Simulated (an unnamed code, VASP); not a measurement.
# Cross-check of H15C8S2N3O4F2 between VASP and the unnamed code

One calculation is typed for both programs; each brings its own data sets. How far apart do they land? The cell is taken from a series of runs on this material, whose earlier steps may have relaxed, scaled, displaced or heated it; both programs get it as it stands.

Calculated with the unnamed code; plane waves, with VASP 6.6.1 beside it; PBE with D3(BJ).

## 1. The structure

The cell holds 204 atoms: 48 C, 18 N, 90 H, 12 S, 24 O and 12 F. Cell: a = 13.298 Å, b = 13.298 Å, c = 13.298 Å, α = 90.0°, β = 90.0°, γ = 90.0°.

## 2. VASP: single point, PBE with D3(BJ)

A single point takes one fixed geometry, so differences don't come from the geometry; what else differs is listed under the comparison.

Lines of VASP's logs that name or quote its potential files are left out.

File INCAR:

```
SYSTEM = H15C8S2N3O4F2
PREC = Accurate
ENCUT = 600
EDIFF = 1E-06
NELM = 120
ISMEAR = 0
SIGMA = 0.025
LREAL = Auto
ALGO = Normal
GGA = PE
IVDW = 12
NBANDS = 478
LORBIT = 11
LWAVE = .FALSE.
LCHARG = .FALSE.
ISIF = 2
LASPH = .TRUE.
GGA_COMPAT = .FALSE.
EFERMI = MIDGAP
```

File POSCAR:

```
H15C8S2N3O4F2
1.0
   13.2979900000      0.0000000000      0.0000000000
    0.0000000000     13.2979900000      0.0000000000
    0.0000000000      0.0000000000     13.2979900000
C N H S O F
48 18 90 12 24 12
Direct
    0.6251500000      0.1359700000      0.9126300000
    0.5109900000      0.1462300000      0.9255900000
    0.4586900000      0.0464100000      0.9683400000
    0.3482000000      0.0565800000      0.9982200000
    0.2214700000      0.0164300000      0.8746500000
    0.1293300000      0.0617600000      0.8467000000
    0.0490000000      0.2336400000      0.8605100000
    0.2100000000      0.1717900000      0.9385400000
    0.3104600000      0.8847000000      0.2320000000
    0.4110500000      0.9326900000      0.2533100000
    0.5048900000      0.8641700000      0.2575900000
    0.5755800000      0.9039600000      0.3352500000
    0.7039200000      0.0065200000      0.2439500000
    0.7255000000      0.1088800000      0.2309000000
    0.6406500000      0.2621900000      0.2934700000
    0.5945000000      0.0887300000      0.3359500000
    0.3919600000      0.4712500000      0.1463600000
    0.2738600000      0.4607700000      0.1583200000
    0.2116900000      0.5544600000      0.2111500000
    0.1158300000      0.5232700000      0.2698000000
    0.0657300000      0.6567900000      0.4084100000
    0.9960900000      0.7276800000      0.4095700000
    0.8713400000      0.8007400000      0.2766500000
    0.9889200000      0.6620800000      0.2646600000
    0.6200600000      0.4929400000      0.7293900000
    0.5752600000      0.3963900000      0.7172400000
    0.6381400000      0.3016200000      0.6760900000
    0.6830400000      0.3262700000      0.5706100000
    0.8232300000      0.4194400000      0.4849200000
    0.9192900000      0.4446800000      0.5089500000
[... 168 atom lines left out ...]
    0.9572200000      0.2279400000      0.1504200000
    0.7241700000      0.3807000000      0.9512400000
    0.0081800000      0.0295200000      0.5994600000
    0.9712000000      0.0777800000      0.2616300000
    0.7529000000      0.6031600000      0.2431700000
    0.6648900000      0.5922500000      0.9346900000
```

File KPOINTS:

```
Automatic mesh
0
Gamma
1 1 1
0 0 0
```

The projector-augmented-wave data sets are C, N, H, S, O and F (PBE family, release 64).

Command:

```
export OMP_NUM_THREADS=3
mpirun -np 1 vasp_gam
```

Numbers of over 12 decimals in the logs are rounded to 6 here.

Output:

```text
[banner, memory and clock lines left out]
running    1 mpi-ranks, on    1 nodes
[...]
Offloading initialized ...    1 GPUs detected
[...]
LDA part: xc-table for (Slater+PW92), standard interpolation
 POSCAR, INCAR and KPOINTS ok, starting setup
[...]
entering main loop
       N       E                     dE             d eps       ncg     rms          rms(c)
DAV:   1     0.599821978858E+04    0.59982E+04   -0.39419E+05   972   0.148E+03
DAV:   2    -0.624139336441E+03   -0.66224E+04   -0.63037E+04  1194   0.339E+02
DAV:   3    -0.126482159893E+04   -0.64068E+03   -0.63511E+03  1168   0.110E+02
DAV:   4    -0.127994803127E+04   -0.15126E+02   -0.15038E+02  1200   0.184E+01
[...]
DAV:  20    -0.115897599741E+04    0.16491E-05   -0.46800E-06  1040   0.439E-03    0.363E-03
DAV:  21    -0.115897599627E+04    0.11393E-05   -0.45867E-07   824   0.321E-03    0.138E-03
DAV:  22    -0.115897599600E+04    0.27242E-06   -0.73169E-07   792   0.246E-03
   1 F= -.11711975E+04 E0= -.11711975E+04  d E =0.000000E+00
```

Parts of OUTCAR (step 2):

```text
  FREE ENERGIE OF THE ION-ELECTRON SYSTEM (eV)
  ---------------------------------------------------
  free  energy   TOTEN  =     -1171.1974908161 eV

  energy  without entropy=    -1171.1974908161  energy(sigma->0) =    -1171.19749082
```

The run ends at a pressure of 0.27 GPa, with forces up to 6.8 eV/Å.

(Part 1 of 2 ends here.)

[Lines on the potential files, build, host, timing and source positions are cut from VASP's logs without a mark.]

[Logs are printed without paths, hosts, clocks, repeated set-up lines and the standing remarks that a program may print on its own settings, such as how far it seeks lower states.]

[Hosts, paths, dates, database ids (printed as entryN), source tags and the programs' standing remarks are cut or masked in the printed files.]

[VASP runs that did not converge can be left out without a line of their own.]
